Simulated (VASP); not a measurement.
Data:

```
CELL_PARAMETERS angstrom
      0.00000     3.05769     3.05769
      3.05769     0.00000     3.05769
      3.05769     3.05769     0.00000
ATOMIC_POSITIONS crystal
  Cd 0.00000 0.00000 0.00000
  Te 0.50000 0.50000 0.50000
```

Level of theory: PBE GGA, VASP's PBE PAW potentials (set 64) (plane waves; VASP). Settings: 400 eV cut-off, Gaussian smearing of 0.050 eV, potentials Cd Te.

### Question
Give the energies of bands 7 to 12 at the high-symmetry points, in eV from the Fermi level.

### Answer

| band | Γ | X | U | L | W |
|---|---|---|---|---|---|
| 7 | -0.35 | -3.96 | -3.72 | -5.03 | -3.28 |
| 8 | -0.35 | -1.95 | -3.48 | 0.06 | -3.08 |
| 9 | -0.35 | -1.95 | -1.34 | 0.06 | -3.08 |
| 10 | 0.39 | -1.19 | 0.80 | 2.82 | 2.42 |
| 11 | 7.20 | 4.36 | 5.58 | 4.08 | 4.80 |
| 12 | 7.20 | 9.23 | 6.98 | 4.08 | 6.75 |

It has no gap at this level: it comes out as a metal or semimetal.

The structure was generated: CdTe was put into the rock salt type (Fm-3m), which need not be its known phase. It was relaxed first.
